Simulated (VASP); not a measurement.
# Driving VASP from ASE on Si2Ni

Do ASE scripts that read Si2Ni from different structure formats give one answer, and do several routes find one equilibrium volume? All runs use PBEsol. Left out of this account: 1 further run (fields: a reference on another mesh). The start is a cell from a database of measured crystal structures.

Main program and level: VASP 6.6.1; PBEsol, spin-polarised from a ferromagnetic start (one magnetic atom a cell); plane waves and PAW (Si, Ni), in the first sound run; inputs show where later runs differ.

## Step 1: Set-up

Symmetry: Fm-3m, No. 225, cubic system. The conventional cell has a = 5.406 Å, b = 5.406 Å, c = 5.406 Å, α = 90.00°, β = 90.00°, γ = 90.00°. Nearest to Si lie 4 Ni at 2.34 Å. Nearest to Ni lie 8 Si at 2.34 Å. Farther neighbours are not listed.

Coordinates:

```
Si Ni
1.0
     0.00000    2.70300    2.70300
     2.70300    0.00000    2.70300
     2.70300    2.70300    0.00000
Si Ni
2 1
Direct
  0.25000 0.25000 0.25000
  0.75000 0.75000 0.75000
  0.00000 0.00000 0.00000
```

## Step 2: A single point (PBEsol, through ASE)

A single point through ASE, with the structure read from a POSCAR.

The input, run.py:

```python
import numpy as np
from ase.calculators.vasp import Vasp
from ase.io import read
from ase.dft.bandgap import bandgap

atoms = read('structure.vasp')

calc = Vasp(
    xc='pbesol',
    pp='PBE',
    prec='Accurate',
    encut=400,
    ediff=1e-06,
    nelm=100,
    ismear=-1,
    sigma=0.05,
    lreal=False,
    algo='Normal',
    nbands=17,
    ispin=2,
    lasph=True,
    lmaxmix=4,
    lorbit=11,
    lwave=False,
    lcharg=False,
    kpar=4,
    isif=2,
    pp_version='64',
    setups={'Si': '', 'Ni': ''},
    kpts=(10, 10, 10),
    gamma=True,
    txt='vasp.out',
    magmom=[0.0, 0.0, 1.0],
)
atoms.calc = calc

print("energy (eV):", round(atoms.get_potential_energy(), 6))
print("Fermi level (eV):", round(calc.get_fermi_level(), 4))
print("forces (eV/A):")
print(np.round(atoms.get_forces(), 4))
print("stress (GPa, Voigt, tension positive):", np.round(atoms.get_stress() * 160.21766, 3))
print("magnetic moment (muB):", round(atoms.get_magnetic_moment(), 3))
gap, p1, p2 = bandgap(calc, direct=False)
print("gap on the mesh (eV):", round(gap, 4))
```

The input, structure.vasp:

```
Si2Ni
1.0
    0.0000000000      2.7030000000      2.7030000000
    2.7030000000      0.0000000000      2.7030000000
    2.7030000000      2.7030000000      0.0000000000
Si Ni
2 1
Direct
    0.2500000000      0.2500000000      0.2500000000
    0.7500000000      0.7500000000      0.7500000000
    0.0000000000      0.0000000000      0.0000000000
```

Potentials, in the order of the species: Si and Ni (PBE family, release 64).

Run with:

```console
> export ASE_VASP_COMMAND="mpirun -np 4 vasp_std"
> python run.py
```

The log of the run:

```text
energy (eV): -18.982585
Fermi level (eV): 10.3479
forces (eV/A):
[[ 0. -0.  0.]
 [-0.  0. -0.]
 [-0.  0. -0.]]
stress (GPa, Voigt, tension positive): [ 1.057  1.057  1.057  0.    -0.     0.   ]
magnetic moment (muB): 0.0
gap on the mesh (eV): 0.0
```

It took 8 s on 4 MPI ranks of Intel Xeon 6975P-C (Granite Rapids), shared host; peak memory 0.69 GiB; 28 s of CPU time.

The logs omit lines about the potential files and the build; timing stands in the text.

ASE turned this into the INCAR:

```
ENCUT = 400.000000
SIGMA = 0.050000
EDIFF = 1.00e-06
ALGO = Normal
GGA = PS
PREC = Accurate
ISIF = 2
ISMEAR = -1
ISPIN = 2
KPAR = 4
LMAXMIX = 4
LORBIT = 11
NBANDS = 17
NELM = 100
MAGMOM = 2*0.0000 1*1.0000
LASPH = .TRUE.
LCHARG = .FALSE.
LWAVE = .FALSE.
LREAL = .FALSE.
```

ASE turned this into the KPOINTS:

```
KPOINTS created by Atomic Simulation Environment
0
Gamma
10 10 10
0 0 0
```

vasp.out:

```text
[banner, memory and clock lines left out]
running    4 mpi-ranks, on    1 nodes
 distrk:  each k-point on    1 cores,    4 groups
 distr:  one band on    1 cores,    1 groups

 POSCAR found type information on POSCAR SiNi
 POSCAR found :  2 types and       3 ions
|                                                                             |
|               ----> ADVICE to this user running VASP <----                  |
|                                                                             |
|     You enforced a specific xc type in the INCAR file but a different       |
|     [... a line on the potential file left out ...]
|     I HOPE YOU KNOW WHAT YOU ARE DOING!                                     |
|                                                                             |

 LDA part: xc-table for (Slater+PW92), standard interpolation
 POSCAR, INCAR and KPOINTS ok, starting setup
 FFT: planning ... GRIDC
 FFT: planning ... GRID_SOFT
 FFT: planning ... GRID
 WAVECAR not read
 entering main loop
       N       E                     dE             d eps       ncg     rms          rms(c)
DAV:   1     0.552937411873E+02    0.55294E+02   -0.62151E+03  3268   0.842E+02
DAV:   2    -0.180299800270E+02   -0.73324E+02   -0.66352E+02  3447   0.183E+02
DAV:   3    -0.210791837691E+02   -0.30492E+01   -0.29943E+01  4014   0.421E+01
DAV:   4    -0.211260124030E+02   -0.46829E-01   -0.46762E-01  3847   0.495E+00
DAV:   5    -0.211270391026E+02   -0.10267E-02   -0.10266E-02  3907   0.778E-01    0.179E+01
DAV:   6    -0.263376064416E+02   -0.52106E+01   -0.41127E+01  3334   0.146E+02    0.258E+01
DAV:   7    -0.191515984935E+02    0.71860E+01   -0.12557E+01  4034   0.896E+01    0.389E+00
DAV:   8    -0.190358614103E+02    0.11574E+00   -0.15877E+00  4278   0.194E+01    0.265E+00
DAV:   9    -0.189890393535E+02    0.46822E-01   -0.24442E-01  3869   0.828E+00    0.639E-01
DAV:  10    -0.189868609134E+02    0.21784E-02   -0.82707E-03  4585   0.154E+00    0.341E-01
DAV:  11    -0.189866081898E+02    0.25272E-03   -0.10846E-03  4562   0.488E-01    0.150E-01
DAV:  12    -0.189865853869E+02    0.22803E-04   -0.10787E-04  4246   0.124E-01    0.473E-02
DAV:  13    -0.189865858725E+02   -0.48564E-06   -0.75741E-06  3808   0.377E-02
   1 F= -.18986586E+02 E0= -.18982585E+02  d E =-.800256E-02  mag=    -0.0001
```

Parts of OUTCAR (step 2):

```text
ion  position               nearest neighbor table
   1  0.250  0.250  0.250-   3 2.34   3 2.34   3 2.34   3 2.34   2 2.70   2 2.70   2 2.70   2 2.70
                             2 2.70   2 2.70
   2  0.750  0.750  0.750-   3 2.34   3 2.34   3 2.34   3 2.34   1 2.70   1 2.70   1 2.70   1 2.70
                             1 2.70   1 2.70
   3  0.000  0.000  0.000-   2 2.34   1 2.34   2 2.34   1 2.34   2 2.34   2 2.34   1 2.34   1 2.34

  LATTYP: Found a face centered cubic cell.
 ALAT       =     5.4060000000

 Subroutine GETGRP returns: Found 48 space group operations
 (whereof 48 operations were pure point group operations)

The static configuration has the point symmetry O_h .

 Found     47 irreducible k-points:

   k-points           NKPTS =     47   k-points in BZ     NKDIM =     47   number of bands    NBANDS=     17

   dimension x,y,z NGX =    28 NGY =   28 NGZ =   28
   dimension x,y,z NGXF=    56 NGYF=   56 NGZF=   56

   ENCUT  =  400.0 eV  29.40 Ry    5.42 a.u.   6.23  6.23  6.23*2*pi/ulx,y,z

   NELECT =      18.0000    total number of electrons

 k-points in reciprocal lattice and weights: KPOINTS created by Atomic Simulation Env
   0.00000000  0.00000000  0.00000000       0.001
   0.10000000  0.00000000  0.00000000       0.008
   0.20000000  0.00000000  0.00000000       0.008
   0.30000000  0.00000000  0.00000000       0.008
   0.40000000  0.00000000  0.00000000       0.008
   0.50000000  0.00000000  0.00000000       0.004
   0.10000000  0.10000000  0.00000000       0.006
   0.20000000  0.10000000  0.00000000       0.024
   0.30000000  0.10000000  0.00000000       0.024
[...]
-0.30000000  0.40000000  0.20000000       0.024
  -0.30000000  0.50000000  0.20000000       0.012

 average (electrostatic) potential at core
       1 -79.6409       2 -79.6409       3 -82.1391

 E-fermi :  10.3479

 spin component 1
 k-point     1 :       0.0000    0.0000    0.0000
  band No.  band energies     occupation
    ...
      3       5.1401      1.00000
      4       5.1401      1.00000
      5       6.8334      1.00000
      6       6.8334      1.00000
      7      10.0938      0.99383
      8      12.0703      0.00000
      9      12.0703      0.00000
     10      12.0703      0.00000
     11      12.6155      0.00000
     12      12.6155      0.00000
    ...

 k-point     2 :       0.1000    0.0000    0.0000
  band No.  band energies     occupation
    ...
      3       5.1869      1.00000
      4       5.1869      1.00000
      5       6.8061      1.00000
      6       6.8061      1.00000
      7       9.7822      0.99999
      8      11.0081      0.00000
      9      11.4206      0.00000
     10      11.4206      0.00000
     11      13.2499      0.00000
     12      13.2499      0.00000
    ...

 k-point     3 :       0.2000    0.0000    0.0000
  band No.  band energies     occupation
    ...
      3       5.3089      1.00000
      4       5.3089      1.00000
      5       6.7586      1.00000
      6       6.7586      1.00000
      7       8.4691      1.00000
      8      10.6215      0.00419
      9      10.6215      0.00419
     10      11.2193      0.00000
     11      13.1170      0.00000
     12      13.1170      0.00000
    ...

 k-point     4 :       0.3000    0.0000    0.0000
  band No.  band energies     occupation
    ...
      5       6.7755      1.00000
      6       6.7755      1.00000
      7       7.3975      1.00000
      8       9.8499      0.99995
      9       9.8499      0.99995
     10      11.6824      0.00000
     11      12.5818      0.00000
     12      12.5818      0.00000
     13      13.5138      0.00000
     14      16.5615      0.00000
    ...

 k-point     5 :       0.4000    0.0000    0.0000
  band No.  band energies     occupation
    ...
      5       6.8024      1.00000
      6       6.9077      1.00000
      7       6.9077      1.00000
      8       9.2031      1.00000
      9       9.2031      1.00000
     10      12.0020      0.00000
     11      12.2663      0.00000
     12      12.2663      0.00000
     13      13.1067      0.00000
     14      18.2608      0.00000
    ...

 k-point     6 :       0.5000    0.0000    0.0000
  band No.  band energies     occupation
    ...
      5       6.6163      1.00000
      6       7.0119      1.00000
      7       7.0119      1.00000
      8       8.9217      1.00000
      9       8.9217      1.00000
     10      12.1074      0.00000
     11      12.1678      0.00000
     12      12.1678      0.00000
     13      12.9675      0.00000
     14      19.5502      0.00000
    ...

  Total       -0.2604519     -0.2604519     -0.2604519     -0.0000000     -0.0000000      0.0000000
  in kB      -10.5650128    -10.5650128    -10.5650128     -0.0000000     -0.0000000      0.0000000
  external PRESSURE =     -10.5650128 kB  Pullay stress =       0.0000000 kB

  energy-cutoff  :      400.00
  volume of cell :       39.50
      direct lattice vectors                 reciprocal lattice vectors
     0.000000000  2.703000000  2.703000000    -0.184979652  0.184979652  0.184979652
     2.703000000  0.000000000  2.703000000     0.184979652 -0.184979652  0.184979652
     2.703000000  2.703000000  0.000000000     0.184979652  0.184979652 -0.184979652

 POSITION                                       TOTAL-FORCE (eV/Angst)
 -----------------------------------------------------------------------------------
      1.35150      1.35150      1.35150         0.000000     -0.000000      0.000000
      4.05450      4.05450      4.05450        -0.000000      0.000000     -0.000000
      0.00000      0.00000      0.00000        -0.000000      0.000000     -0.000000
 -----------------------------------------------------------------------------------
    total drift:                               -0.000000     -0.000000      0.000000

  FREE ENERGIE OF THE ION-ELECTRON SYSTEM (eV)
  ---------------------------------------------------
  free  energy   TOTEN  =       -18.9865858725 eV

  energy  without entropy=      -18.9785833135  energy(sigma->0) =      -18.98258459

 total charge
# of ion       s       p       d       tot
------------------------------------------
    1        0.740   0.842   0.000   1.582
    2        0.740   0.842   0.000   1.582
    3        0.565   0.808   8.452   9.826
--------------------------------------------------
tot          2.046   2.492   8.452  12.991

 magnetization (x)
# of ion       s       p       d       tot
------------------------------------------
    1        0.000   0.000   0.000   0.000
    2        0.000   0.000   0.000   0.000
    3        0.000  -0.000  -0.000  -0.000
--------------------------------------------------
tot          0.000   0.000  -0.000  -0.000

[... 6 further parts left out ...]
```

The moments of the start collapse, so the state is non-magnetic; other starts or orders were not tried. The PAW data sets were made with PBE, which is usual practice but a small mismatch for other functionals.

Numbers from this step:

* SCF cycles: 13
* electrons: 18
* bands: 17
* irreducible k-points: 47
* symmetry operations: 48
* free energy (TOTEN): -18.99 eV
* energy at zero smearing: -18.98 eV
* Fermi energy: 10.35 eV
* pressure: -1.057 GPa
* metallic: yes

The spin moment in the PAW sphere vanishes on all atoms.

The pressure is -1.06 GPa and the largest force 0.000 eV/Å, so the cell is not at a minimum at these settings.

(Part 1 of 4 ends here.)

[Lines on the potential files, build, host, timing and source positions are cut from VASP's logs without a mark.]

[Logs are printed without paths, hosts, clocks, repeated set-up lines and the standing remarks that a program may print on its own settings, such as how far it seeks lower states.]

[Hosts, paths, dates, database ids (printed as entryN), source tags and the programs' standing remarks are cut or masked in the printed files.]

[A measured line is paired with the nearest computed mode of its activity, which favours agreement.]

[In band tables of VASP the shares of atoms and orbitals are scaled to a sum of 1 inside the atoms' spheres.]
